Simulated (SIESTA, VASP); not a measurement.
Input for VASP

### KPOINTS
```
K-points
0
G
 7 7 5
0 0 0
```

### POSCAR
```
PtTe2
1
    2.0150000000    -3.4900820000     0.0000000000
    2.0150000000     3.4900820000     0.0000000000
    0.0000000000     0.0000000000     5.2200000000
Te Pt
2 1
Direct
  0.3333330000   0.6666670000   0.2540000000
  0.6666670000   0.3333330000   0.7460000000
  0.0000000000   0.0000000000   0.0000000000
```

INCAR:
```
LREAL = .FALSE.
SYSTEM = PtTe2
LCHARG = .FALSE.
ENCUT = 300
LWAVE = .FALSE.
LSORBIT = .TRUE.
NELM = 100
ALGO = Normal
LORBIT = 11   ! lm-projected
LASPH = .TRUE.   ! aspherical one-centre terms
LMAXMIX = 6
EDIFF = 1E-6   ! SCF stop (eV)
ISIF = 2   ! forces and stress, cell fixed
GGA_COMPAT = .FALSE.
GGA = PE
ISMEAR = 0
LNONCOLLINEAR = .TRUE.
MAGMOM = 9*0.0
SIGMA = 0.1   ! width (eV)
PREC = Accurate
```

POTCAR, in this order: Te Pt (PBE.64 set). Program: vasp_ncl.

Q: Write an input for SIESTA that does the same calculation.

A: One input that does it (GGA PBE with spin-orbit coupling, numerical atomic orbitals DZP, PseudoDojo PBE fully relativistic norm-conserving potentials (rewritten from UPF to PSML)):
```
# files in the folder: Te.psml Pt.psml (PseudoDojo PBE fully relativistic)
SystemName  PtTe2
SystemLabel ptte2

NumberOfAtoms                3
NumberOfSpecies              2
%block ChemicalSpeciesLabel
  1 52 Te
  2 78 Pt
%endblock ChemicalSpeciesLabel
LatticeConstant              1.0 Bohr
%block LatticeVectors
     3.807798141   -6.595299851    0.000000000
     3.807798141    6.595299851    0.000000000
     0.000000000    0.000000000    9.864370371
%endblock LatticeVectors
AtomicCoordinatesFormat      Ang
%block AtomicCoordinatesAndAtomicSpecies
     2.015000000    1.163360817    1.325880000  1
     2.015000000   -1.163360817    3.894120000  1
     0.000000000    0.000000000    0.000000000  2
%endblock AtomicCoordinatesAndAtomicSpecies

XC.functional                GGA
XC.authors                   PBE
PAO.BasisSize                DZP
PAO.EnergyShift              0.01 Ry
MeshCutoff                   300 Ry
%block kgrid.MonkhorstPack
    7   0   0  0.0
    0   7   0  0.0
    0   0   5  0.0
%endblock kgrid.MonkhorstPack
OccupationFunction           MP
OccupationMPOrder            0
ElectronicTemperature        1160.45 K
Spin                         spin-orbit
%block DM.InitSpin
  1 0.00 0.00 0.00
  2 0.00 0.00 0.00
  3 0.00 0.00 0.00
%endblock DM.InitSpin

MaxSCFIterations             150
SCF.Mixer.Method             Pulay
SCF.Mixer.Weight             0.2
SCF.Mixer.History            8
SCF.DM.Tolerance             1.0E-04
Diag.ParallelOverK           true
WriteForces                  true
Charge.Mulliken              end
```
Both inputs were run and reached self-consistency, which says nothing on mesh or cut-off. Potentials, basis and cut-offs are each code's own, so they don't translate, and total energies aren't comparable.

The structure is a typed PtTe2 crystal (P-3m1). The cell was not relaxed at this level, and it may have been scaled.
